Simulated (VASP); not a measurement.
Computed with PBE GGA, VASP's PBE PAW potentials (set 64) (plane waves; VASP).

A VASP calculation is set up with these files.

POSCAR:
```
B31CN31
1.0
  7.2488848259   0.0000000000   0.0000000000
  0.0000000000   7.2488848259   0.0000000000
  0.0000000000   0.0000000000   7.2488848259
B N C
31 31 1
Cart
  3.6261194077   7.2459818063   7.2414299510
  5.4440170788   1.8095393184   7.2388576610
  5.4440141017   7.2429372007   1.8053656055
  0.0054337314   7.2478727236   7.2436926954
  1.8179437603   1.8097094469   7.2454221068
  3.6291181263   3.6246373137   0.0036089805
  5.4440573420   5.4355660991   7.2457722381
  1.8177946986   0.0008674074   1.8052584736
  3.6147333617   1.7563914198   1.7520275303
  5.4970530496   3.6389895649   1.7522083943
  3.6289799184   0.0076306713   3.6206121254
  5.4971022521   1.7562710086   3.6344714510
  5.4442342533   0.0008652008   5.4316622724
  0.0079734072   3.6277437827   7.2414654719
  1.8129898384   5.4407722439   0.0066686877
  0.0102395558   1.8096475718   1.8052683813
  1.8209530457   3.6135159275   1.8241721493
  3.6402164851   5.4327758156   1.8243919239
  0.0080996777   7.2458431989   3.6232575284
  1.8208476339   1.8287152124   3.6089711913
  5.4250537649   5.4330055219   3.6092039117
  1.8129155685   0.0107877831   5.4365584294
  3.6403520994   1.8286394319   5.4284565951
  5.4250259864   3.6135928229   5.4284007541
  0.0036656472   5.4355817930   1.8053760932
  7.2457353355   3.6246008062   3.6202742186
  1.7964299661   5.4571784173   3.6461258651
  0.0037490290   1.8095888087   5.4314582163
  1.7966581958   3.6506513403   5.4529493613
  3.6033549873   5.4570998741   5.4530049980
  7.2426376956   5.4407866438   5.4366119697
  4.5427650385   0.9030278250   0.8987767680
  6.3505688818   2.7108567387   0.8988216386
  6.3505670914   0.9029849994   2.7064294880
  0.9154585803   0.9058506887   0.9014023605
  2.7456161207   2.7223646869   0.9251193699
  4.5310738500   4.5078254622   0.9251379756
  6.3477625710   6.3379785591   0.9016001006
  2.7456142933   0.9291565971   2.7181486833
  6.3242942680   4.5079736910   2.7182341390
  4.5312418828   0.9290678831   4.5036558435
  6.3244300106   2.7222336227   4.5034689803
  6.3478328562   0.9059272775   6.3337921911
  0.9164174446   4.5286226208   0.9149682229
  2.7250144443   6.3372862507   0.9149357668
  0.9105778227   2.7203119296   2.7160501580
  2.7286649160   4.5252246023   2.7724954909
  4.5332726470   6.3431278030   2.7161567507
  0.9165642802   0.9194711258   4.5243341544
  2.7287914047   2.7769476335   4.5203814970
  4.4768818735   4.5248765870   4.5206447402
  6.3345290149   6.3373135551   4.5243703307
  2.7251351346   0.9195125916   6.3327583791
  4.5332793319   2.7203897732   6.3388174450
  6.3343199991   4.5285072453   6.3329461730
  0.9098557476   6.3436601408   2.7185052313
  0.8956109256   4.5389350829   4.5345517424
  2.7146096313   6.3580002783   4.5344189820
  0.9099213710   2.7228579619   6.3394826483
  2.7148686296   4.5388137410   6.3537788301
  4.5310732658   6.3439139960   6.3396160162
  0.9071279299   6.3465663601   6.3423420485
  3.5413857316   3.7125644092   3.7079592999
```

**KPOINTS**
```
Automatic mesh
0
Gamma
1 1 1
0 0 0
```

INCAR:
```
! general
SYSTEM     = B31CN31
PREC       = Normal
ENCUT      = 400   ! plane-wave cut-off (eV)
LREAL      = Auto   ! projection in real space or not
LASPH      = T   ! aspherical one-centre terms
ISYM       = 0
NELECT     = 251.0

! electronic loop
EDIFF      = 1E-6
NELM       = 100   ! most electronic steps
NELMIN     = 4
ALGO       = Fast   ! Davidson, then RMM-DIIS

! smearing
ISMEAR     = 0   ! Gaussian
SIGMA      = 0.05   ! width (eV)

! functional
GGA        = PE   ! PBE

! spin
ISPIN      = 2   ! spin-polarised
MAGMOM     = 63*0.0159
NUPDOWN    = 1

! output
LWAVE      = T
LCHARG     = F
LORBIT     = 11   ! lm-projected

! other
LHYPERFINE = T
```

POTCAR, in this order: B N C (PBE.64 set). Program: vasp_gam. Read from the step before: WAVECAR.

What VASP printed:

### OSZICAR
```
       N       E                     dE             d eps       ncg     rms          rms(c)
DAV:   1    -0.550059629069E+03   -0.55006E+03   -0.52364E-06   616   0.649E-03    0.179E-03
RMM:   2    -0.550059629029E+03    0.39985E-07   -0.68734E-07   409   0.242E-03    0.104E-03
RMM:   3    -0.550059629027E+03    0.24138E-08   -0.12885E-07   439   0.905E-04    0.581E-04
RMM:   4    -0.550059629021E+03    0.57389E-08   -0.18490E-08   230   0.461E-04
   1 F= -.55005963E+03 E0= -.55005963E+03  d E =-.265064E-11  mag=     1.0000
```

### OUTCAR
```
------------------------ aborting loop because EDIFF is reached ----------------------------------------
  FORCE on cell =-STRESS in cart. coord.  units (eV):
  Direction    XX          YY          ZZ          XY          YZ          ZX
  --------------------------------------------------------------------------------------
  Total      -27.0674500    -27.0453047    -27.0639319     -5.1585581      5.1614673     -5.1060041
  in kB     -113.8529604   -113.7598113   -113.8381621    -21.6982803     21.7105170    -21.4772238
  external PRESSURE =    -113.8169779 kB  Pullay stress =       0.0000000 kB
  volume of cell :      380.90
      direct lattice vectors                 reciprocal lattice vectors
     7.248884826  0.000000000  0.000000000     0.137952254  0.000000000  0.000000000
     0.000000000  7.248884826  0.000000000     0.000000000  0.137952254  0.000000000
     0.000000000  0.000000000  7.248884826     0.000000000  0.000000000  0.137952254
 POSITION                                       TOTAL-FORCE (eV/Angst)
 -----------------------------------------------------------------------------------
      3.62612      7.24598      7.24143        -0.002619     -0.000777      0.002208
      5.44402      1.80954      7.23886        -0.008111      0.006382      0.001926
      5.44401      7.24294      1.80537        -0.007206      0.000301      0.006656
      0.00543      7.24787      7.24369         0.006001      0.003321      0.003021
      1.81794      1.80971      7.24542        -0.001945     -0.002093      0.005534
      3.62912      3.62464      0.00361        -0.000592     -0.005895      0.002817
      5.44406      5.43557      7.24577        -0.001719      0.000938      0.002866
      1.81779      0.00087      1.80526        -0.002098      0.004064      0.002154
      3.61473      1.75639      1.75203         0.004252      0.006179      0.014279
      5.49705      3.63899      1.75221        -0.004533     -0.005957      0.009442
      3.62898      0.00763      3.62061        -0.002668      0.008292     -0.007750
      5.49710      1.75627      3.63447        -0.005855      0.009071     -0.005059
      5.44423      0.00087      5.43166        -0.003751      0.005074     -0.003233
      0.00797      3.62774      7.24147        -0.002979     -0.005372      0.001082
      1.81299      5.44077      0.00667        -0.000981      0.001328      0.001505
      0.01024      1.80965      1.80527         0.006997      0.002045      0.007868
      1.82095      3.61352      1.82417        -0.003181     -0.007642      0.004804
      3.64022      5.43278      1.82439         0.003007      0.004327      0.001440
      0.00810      7.24584      3.62326        -0.005066      0.003921      0.000917
      1.82085      1.82872      3.60897        -0.000196     -0.001445     -0.002044
      5.42505      5.43301      3.60920        -0.000122     -0.003177     -0.004386
      1.81292      0.01079      5.43656        -0.003026      0.004472     -0.001003
      3.64035      1.82864      5.42846         0.002952      0.001296     -0.000998
      5.42503      3.61359      5.42840         0.001584     -0.013256     -0.001127
      0.00367      5.43558      1.80538        -0.001876      0.001006      0.001279
      7.24574      3.62460      3.62027        -0.000952     -0.004193     -0.003891
      1.79643      5.45718      3.64613         0.000693     -0.002158     -0.005027
      0.00375      1.80959      5.43146         0.001475      0.002754     -0.002949
      1.79666      3.65065      5.45295        -0.000402     -0.009242     -0.009061
      3.60335      5.45710      5.45300         0.002061      0.002424     -0.006017
      7.24264      5.44079      5.43661         0.003707     -0.000767     -0.005031
      4.54277      0.90303      0.89878        -0.000351     -0.003102     -0.004601
      6.35057      2.71086      0.89882         0.000920      0.006903     -0.005309
      6.35057      0.90298      2.70643         0.003620     -0.004098      0.005002
      0.91546      0.90585      0.90140         0.004693     -0.001102      0.001829
      2.74562      2.72236      0.92512         0.004881      0.000904     -0.009111
      4.53107      4.50783      0.92514         0.006046      0.004076     -0.004910
      6.34776      6.33798      0.90160        -0.000808     -0.005824     -0.000226
      2.74561      0.92916      2.71815         0.003447      0.000061     -0.004074
      6.32429      4.50797      2.71823         0.002124      0.000173     -0.005247
      4.53124      0.92907      4.50366         0.003367      0.002332      0.002233
      6.32443      2.72223      4.50347        -0.001964      0.003141      0.004727
      6.34783      0.90593      6.33379        -0.000680     -0.003563     -0.003302
      0.91642      4.52862      0.91497         0.005196      0.004369      0.000264
      2.72501      6.33729      0.91494         0.000081     -0.004421     -0.000397
      0.91058      2.72031      2.71605         0.000772      0.004562     -0.003744
      2.72866      4.52522      2.77250        -0.001945     -0.000486      0.001873
      4.53327      6.34313      2.71616         0.000020     -0.006814     -0.000474
      0.91656      0.91947      4.52433         0.001698     -0.004559      0.002174
      2.72879      2.77695      4.52038        -0.001999      0.003139      0.009121
      4.47688      4.52488      4.52064        -0.001316      0.012509      0.004761
      6.33453      6.33731      4.52437        -0.002274     -0.004143      0.003789
      2.72514      0.91951      6.33276        -0.003110     -0.004983     -0.000761
      4.53328      2.72039      6.33882         0.002202      0.000169     -0.004377
      6.33432      4.52851      6.33295         0.000608      0.007726     -0.003472
      0.90986      6.34366      2.71851        -0.000281      0.000821     -0.009616
      0.89561      4.53894      4.53455        -0.003834     -0.003374      0.000276
      2.71461      6.35800      4.53442         0.009758      0.001153      0.008183
      0.90992      2.72286      6.33948         0.001840     -0.005184     -0.003108
      2.71487      4.53881      6.35378         0.004305      0.001823      0.004531
      4.53107      6.34391      6.33962         0.001869     -0.008330     -0.002867
      0.90713      6.34657      6.34234        -0.002484     -0.001976     -0.000345
      3.54139      3.71256      3.70796        -0.009251      0.002876      0.004952
 -----------------------------------------------------------------------------------
    total drift:                               -0.034933     -0.039516      0.030511
  FREE ENERGIE OF THE ION-ELECTRON SYSTEM (eV)
  ---------------------------------------------------
  free  energy   TOTEN  =      -550.0596290211 eV

  energy  without entropy=     -550.0596290211  energy(sigma->0) =     -550.05962902

 total charge

# of ion       s       p       d       tot
------------------------------------------
    1        0.668   1.335   0.000   2.003
    2        0.670   1.346   0.000   2.017
    3        0.670   1.346   0.000   2.017
    4        0.670   1.346   0.000   2.017
    5        0.668   1.330   0.000   1.998
    6        0.671   1.348   0.000   2.019
    7        0.668   1.330   0.000   1.998
    8        0.668   1.330   0.000   1.998
    9        0.676   1.265   0.000   1.941
   10        0.676   1.265   0.000   1.941
   11        0.671   1.348   0.000   2.019
   12        0.676   1.265   0.000   1.941
   13        0.668   1.331   0.000   1.999
   14        0.668   1.335   0.000   2.003
   15        0.671   1.350   0.000   2.022
   16        0.670   1.346   0.000   2.017
   17        0.668   1.334   0.000   2.002
   18        0.668   1.334   0.000   2.002
   19        0.668   1.335   0.000   2.003
   20        0.668   1.334   0.000   2.002
   21        0.668   1.334   0.000   2.002
...
```
(Selected blocks of OUTCAR.)

### OUTCAR
```
 val. band max:        9.7234793827   @ k =   0.0000   0.0000   0.0000

 cond. band min:      10.8710446164   @ k =   0.0000   0.0000   0.0000


 Fermi energy:         9.9603056364

 spin component 1

 k-point     1 :       0.0000    0.0000    0.0000
  band No.  band energies     occupation
      1     -13.0962      1.00000
      2     -11.7831      1.00000
      3     -11.0846      1.00000
      4     -11.0844      1.00000
      5     -11.0324      1.00000
      6     -11.0319      1.00000
      7     -10.7839      1.00000
      8      -9.9592      1.00000
      9      -9.5818      1.00000
     10      -9.5810      1.00000
     11      -9.4049      1.00000
     12      -9.4048      1.00000
     13      -9.3815      1.00000
     14      -9.3811      1.00000
     15      -9.3728      1.00000
     16      -9.3367      1.00000
     17      -9.3365      1.00000
     18      -9.3289      1.00000
     19      -8.9446      1.00000
     20      -8.8819      1.00000
     21      -8.8812      1.00000
     22      -8.8645      1.00000
     23      -8.2132      1.00000
     24      -7.6146      1.00000
     25      -7.6137      1.00000
     26      -7.2953      1.00000
     27      -7.2813      1.00000
     28      -7.2802      1.00000
     29      -7.1850      1.00000
     30      -7.1844      1.00000
     31      -7.1564      1.00000
     32      -3.9370      1.00000
     33      -3.4654      1.00000
     34      -3.3744      1.00000
     35      -3.3741      1.00000
     36      -2.4699      1.00000
     37      -1.6736      1.00000
     38      -1.6735      1.00000
     39      -1.5424      1.00000
     40      -1.0245      1.00000
     41      -0.7579      1.00000
     42      -0.7574      1.00000
     43      -0.4949      1.00000
     44      -0.4946      1.00000
     45      -0.4766      1.00000
     46      -0.4269      1.00000
     47      -0.4163      1.00000
     48      -0.4154      1.00000
     49      -0.3888      1.00000
...
```

At this cut-off the stress carries a Pulay error, which pulls relaxed volumes low. The cell is charged, with a uniform compensating background.  The supercell is sampled at Γ alone, which is coarse: total energies, pressure and levels can be off, energies of defects by several tenths of an eV.

The cell is a supercell with a defect, built from BN (zinc blende): C_B-vac_N, charge +1.
